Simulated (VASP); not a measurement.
A run of VASP 6.6.1 is set up as follows.

Contents of INCAR:

```
ALGO = Fast
EDIFF = 1E-6
EDIFFG = -0.04
ENCUT = 600
GGA = PE
IBRION = 2
ISIF = 3
ISMEAR = 0
LASPH = True
LCHARG = False
LREAL = False
LWAVE = False
NELM = 100
NSW = 90
PREC = Accurate
SIGMA = 0.1
```

File KPOINTS:

```
k-points
0
Gamma
  4 4 4
```

File POSCAR:

```
CdAu2S2
1.0
    4.3424059700      0.0000000000      0.0000000000
    0.0000000000      4.3424059700      0.0000000000
    0.0000000000      0.0000000000      5.8349476500
Cd S Au
1 2 2
Direct
    0.0000000000      0.0000000000      0.0000000000
    0.5000000000      0.0000000000      0.5000000000
    0.0000000000      0.5000000000      0.5000000000
    0.5000000000      0.5000000000      0.7053193400
    0.5000000000      0.5000000000      0.2946806600
```

Potentials or basis: VASP PAW PBE potentials, release 64 (Cd, S, Au).

The run is started by

```bash
$ cat potpaw_PBE.64/Cd/POTCAR potpaw_PBE.64/S/POTCAR potpaw_PBE.64/Au/POTCAR > POTCAR
$ mpirun -np 1 vasp_std > vasp.out
```

(1) What does it give for the space group after relaxing (to 0.05 Å)?

(2) What does it give for the band gap on the k mesh?

(3) Estimate the relaxed cell.

(4) What does it give for the relaxed volume?

Results:

(1) P4/mmm (No. 123).

(2) none (metal or under the smearing width).

(3) a = 3.601 Å, b = 3.601 Å, c = 7.552 Å, α = 90.00°, β = 90.00°, γ = 90.00°.

(4) 19.59 Å³/atom.

Caveat: the k mesh is coarse (spacing up to 0.36 Å⁻¹), so the values aren't converged.

Time and hardware: the PBE cell relaxation behind this (5 atoms in its input) needed 9.9 min on one MPI rank of Intel Xeon Platinum 8559C (Emerald Rapids). The host was shared with other jobs.
